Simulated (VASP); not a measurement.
All values below come from PBE GGA, VASP's PBE PAW potentials (set 64) (plane waves; VASP).

Input for VASP

KPOINTS:
```
Automatic
0
gamma
8 8 8
```

### POSCAR
```
Sr
1
    0.0000000000     3.0393205365     3.0393205365
    3.0092282540     0.0000000000     3.0393205365
    3.0092282540     3.0393205365     0.0000000000
Sr
1
Direct
  0.0000000000   0.0000000000   0.0000000000
```

INCAR:
```
SYSTEM = Sr
PREC = Accurate
ENCUT = 480
EDIFF = 1E-7
NELM = 100
ALGO = Normal
LREAL = .FALSE.
LASPH = .TRUE.
ISMEAR = 0
SIGMA = 0.05
GGA = PE
LMAXMIX = 4
LWAVE = .FALSE.
LCHARG = .FALSE.
ISIF = 2
```

POTCAR, in this order: Sr_sv (PBE.64 set). Program: vasp_std.

Question: What will the output report for the number of irreducible k-points (NKPTS), number of bands (NBANDS), largest plane-wave count, number of space-group operations, FFT grid (NGX, NGY, NGZ)?

Answer: 
```yaml
number of irreducible k-points (NKPTS): 59
number of bands (NBANDS): 9
largest_plane_wave_count: 1355
number_of_space_group_operations: 16
FFT grid (NGX, NGY, NGZ): 32 × 32 × 32
```

The compound is Sr in the fcc structure. This cell was strained or had an atom moved on purpose.
